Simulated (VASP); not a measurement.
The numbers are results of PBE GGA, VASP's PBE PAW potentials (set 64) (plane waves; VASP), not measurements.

Input for VASP

### POSCAR
```
KNbO3
1.0
  4.0129700000   0.0000000000   0.0000000000
  0.0000000000   4.0129700000   0.0000000000
  0.0000000000   0.0000000000   4.1102900000
K Nb O
1 1 3
direct
  0.5000000000   0.5000000000   0.4999500000
  0.0000000000   0.0000000000   0.0149200000
  0.5000000000   0.0000000000   0.9741400000
  0.0000000000   0.5000000000   0.9741400000
  0.0000000000   0.0000000000   0.4716500000
```

INCAR:
```
SYSTEM = KNbO3
PREC = Accurate
ENCUT = 520
EDIFF = 1E-6
NELM = 100
ALGO = Normal
LREAL = .FALSE.
LASPH = .TRUE.
ISMEAR = 0
SIGMA = 0.05
GGA = PE
LMAXMIX = 4
LWAVE = .FALSE.
LCHARG = .FALSE.
ISIF = 2
```

File KPOINTS:
```
kpoints
0
Monkhorst Pack
 4 4 4
```

POTCAR, in this order: K_sv Nb_sv O (PBE.64 set). Program: vasp_std.

Output

OSZICAR:
```
       N       E                     dE             d eps       ncg     rms          rms(c)
DAV:   1     0.391782055132E+03    0.39178E+03   -0.22544E+04   288   0.167E+03
DAV:   2    -0.186872515009E+02   -0.41047E+03   -0.40598E+03   352   0.543E+02
DAV:   3    -0.473188779593E+02   -0.28632E+02   -0.28549E+02   480   0.130E+02
DAV:   4    -0.481704369321E+02   -0.85156E+00   -0.85061E+00   456   0.207E+01
DAV:   5    -0.481828788647E+02   -0.12442E-01   -0.12441E-01   456   0.228E+00    0.195E+01
DAV:   6    -0.391685610306E+02    0.90143E+01   -0.57498E+01   440   0.523E+01    0.861E+00
DAV:   7    -0.389008986636E+02    0.26766E+00   -0.49334E+00   416   0.156E+01    0.437E+00
DAV:   8    -0.388980659322E+02    0.28327E-02   -0.59136E-01   520   0.675E+00    0.141E+00
DAV:   9    -0.388826811721E+02    0.15385E-01   -0.12484E-01   424   0.273E+00    0.561E-01
DAV:  10    -0.388836014232E+02   -0.92025E-03   -0.14784E-02   408   0.983E-01    0.179E-01
DAV:  11    -0.388839243585E+02   -0.32294E-03   -0.16815E-03   464   0.355E-01    0.493E-02
DAV:  12    -0.388839592875E+02   -0.34929E-04   -0.31785E-04   400   0.129E-01    0.328E-02
DAV:  13    -0.388839722053E+02   -0.12918E-04   -0.53640E-05   424   0.607E-02    0.107E-02
DAV:  14    -0.388839737167E+02   -0.15115E-05   -0.82458E-06   376   0.210E-02    0.471E-03
DAV:  15    -0.388839737658E+02   -0.49009E-07   -0.11007E-06   264   0.949E-03
   1 F= -.38883974E+02 E0= -.38883974E+02  d E =-.148528E-30
```

### OUTCAR
```
------------------------ aborting loop because EDIFF is reached ----------------------------------------
  FORCE on cell =-STRESS in cart. coord.  units (eV):
  Direction    XX          YY          ZZ          XY          YZ          ZX
  --------------------------------------------------------------------------------------
  Total       -0.2060525     -0.2060525     -0.1489043      0.0000000      0.0000000      0.0000000
  in kB       -4.9875144     -4.9875144     -3.6042380      0.0000000      0.0000000      0.0000000
  external PRESSURE =      -4.5264222 kB  Pullay stress =       0.0000000 kB
  volume of cell :       66.19
      direct lattice vectors                 reciprocal lattice vectors
     4.012970000  0.000000000  0.000000000     0.249191995  0.000000000  0.000000000
     0.000000000  4.012970000  0.000000000     0.000000000  0.249191995  0.000000000
     0.000000000  0.000000000  4.110290000     0.000000000  0.000000000  0.243291836
 POSITION                                       TOTAL-FORCE (eV/Angst)
 -----------------------------------------------------------------------------------
      2.00649      2.00649      2.05494         0.000000      0.000000     -0.015771
      0.00000      0.00000      0.06133         0.000000     -0.000000      0.106432
      2.00649      0.00000      4.00400         0.000000     -0.000000      0.128971
      0.00000      2.00649      4.00400        -0.000000     -0.000000      0.128971
      0.00000      0.00000      1.93862         0.000000     -0.000000     -0.348602
 -----------------------------------------------------------------------------------
    total drift:                                0.000000     -0.000000     -0.000319
  FREE ENERGIE OF THE ION-ELECTRON SYSTEM (eV)
  ---------------------------------------------------
  free  energy   TOTEN  =       -38.8839737658 eV

  energy  without entropy=      -38.8839737658  energy(sigma->0) =      -38.88397377
```
(Selected blocks of OUTCAR.)

The structure comes from a computed database's KNbO3 entry (P4mm); how it stands against other phases isn't given here. The cell was not relaxed at this level. The run is one of a series of settings (KPOINTS 4×4×4 Monkhorst-Pack mesh against the base run), some of them coarse on purpose.
